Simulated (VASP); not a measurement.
Level of theory: PBEsol GGA, VASP's PBE PAW potentials (set 64) (plane waves; VASP).

VASP ran on this input.

INCAR:
```
! general
SYSTEM =NiTe
PREC   =Accurate
ENCUT  =400
LREAL  =.FALSE.
LASPH  =.TRUE.
ICHARG =11

! electronic loop
EDIFF  =1E-7
NELM   =100
ALGO   =Normal
LMAXMIX=4

! smearing
ISMEAR =0
SIGMA  =0.05

! functional
GGA    =PS

! output
LWAVE  =.FALSE.
LCHARG =.FALSE.
LORBIT =11
```

File POSCAR:
```
NiTe
1
    3.9718754789    -0.0000000000     0.0000000000
   -1.9859377395     3.4397452301     0.0000000000
    0.0000000000     0.0000000000     5.1793253347
Ni Te
2 2
Direct
  0.0000000000   0.0000000000   0.0000000000
  0.0000000000   0.0000000000   0.5000000000
  0.3333330000   0.6666670000   0.2500000000
  0.6666670000   0.3333330000   0.7500000000
```

KPOINTS:
```
k-points along high-symmetry lines
10
Line-mode
Reciprocal
  0.000000   0.000000   0.000000 ! GAMMA
  0.500000   0.000000   0.000000 ! M

  0.500000   0.000000   0.000000 ! M
  0.333333   0.333333   0.000000 ! K

  0.333333   0.333333   0.000000 ! K
  0.000000   0.000000   0.000000 ! GAMMA

  0.000000   0.000000   0.000000 ! GAMMA
  0.000000   0.000000   0.500000 ! A

  0.000000   0.000000   0.500000 ! A
  0.500000   0.000000   0.500000 ! L

  0.500000   0.000000   0.500000 ! L
  0.333333   0.333333   0.500000 ! H

  0.333333   0.333333   0.500000 ! H
  0.000000   0.000000   0.500000 ! A

  0.500000   0.000000   0.500000 ! L
  0.500000   0.000000   0.000000 ! M

  0.333333   0.333333   0.500000 ! H
  0.333333   0.333333   0.000000 ! K
```

POTCAR, in this order: Ni Te (PBE.64 set). Program: vasp_std. Read from the step before: CHGCAR.

What VASP printed:

**OSZICAR**
```
       N       E                     dE             d eps       ncg     rms          rms(c)
DAV:   1     0.168164576147E+03    0.16816E+03   -0.11788E+04  3608   0.138E+03
DAV:   2    -0.873600075257E+01   -0.17690E+03   -0.17077E+03  3624   0.304E+02
DAV:   3    -0.193602229280E+02   -0.10624E+02   -0.10159E+02  4308   0.850E+01
DAV:   4    -0.197057545088E+02   -0.34553E+00   -0.34354E+00  4300   0.145E+01
DAV:   5    -0.197154882496E+02   -0.97337E-02   -0.97301E-02  4376   0.251E+00
DAV:   6    -0.197158878927E+02   -0.39964E-03   -0.39962E-03  4936   0.451E-01
DAV:   7    -0.197158969521E+02   -0.90594E-05   -0.90596E-05  4504   0.538E-02
DAV:   8    -0.197158972489E+02   -0.29681E-06   -0.29729E-06  3596   0.749E-03
DAV:   9    -0.197158972576E+02   -0.87002E-08   -0.86310E-08  2700   0.157E-03
   1 F= -.19715897E+02 E0= -.19714963E+02  d E =-.186918E-02
```

### OUTCAR
```
 val. band max:       10.1643311149   @ k =   0.5000   0.0000   0.4444

 cond. band min:      10.2207939657   @ k =   0.3889   0.2222   0.0000



 k-point     1 :       0.0000    0.0000    0.0000
  band No.  band energies     occupation
      1      -4.5637      2.00000
      2      -1.0447      2.00000
      3       2.9124      2.00000
      4       5.4268      2.00000
      5       5.4268      2.00000
      6       6.8529      2.00000
      7       7.4374      2.00000
      8       7.4374      2.00000
      9       7.8572      2.00000
     10       7.8572      2.00000
     11       8.7067      2.00000
     12       8.7068      2.00000
     13       8.8625      2.00000
     14       8.8625      2.00000
     15       9.8436      2.00000
     16      11.2909      0.00000
     17      11.2910      0.00000
     18      11.4768      0.00000
     19      11.8966      0.00000
     20      13.5868      0.00000

 k-point     2 :       0.0556    0.0000    0.0000
  band No.  band energies     occupation
      1      -4.5302      2.00000
      2      -1.0467      2.00000
      3       2.9528      2.00000
      4       5.4023      2.00000
      5       5.4309      2.00000
      6       6.8174      2.00000
      7       7.3706      2.00000
      8       7.3895      2.00000
      9       7.8152      2.00000
     10       7.8658      2.00000
     11       8.6844      2.00000
     12       8.7036      2.00000
     13       8.7069      2.00000
     14       8.8282      2.00000
     15       9.8305      2.00000
     16      11.0155      0.00000
     17      11.3329      0.00000
     18      11.4755      0.00000
     19      12.3152      0.00000
     20      13.8136      0.00000

 k-point     3 :       0.1111    0.0000    0.0000
  band No.  band energies     occupation
      1      -4.4301      2.00000
      2      -1.0548      2.00000
      3       3.0733      2.00000
      4       5.3207      2.00000
      5       5.4433      2.00000
      6       6.6520      2.00000
...
```

The density is held fixed in this step, so its total energy and stress have no physical meaning. Unless said otherwise, spin-orbit coupling is left out, though it shifts the bands of the heavy elements here.

The structure was generated: NiTe was put into the NiAs type type (P6_3/mmc), which need not be its known phase. It was relaxed first, which changed the volume by -19 %. The run is not spin-polarised, so no magnetic state was tried.
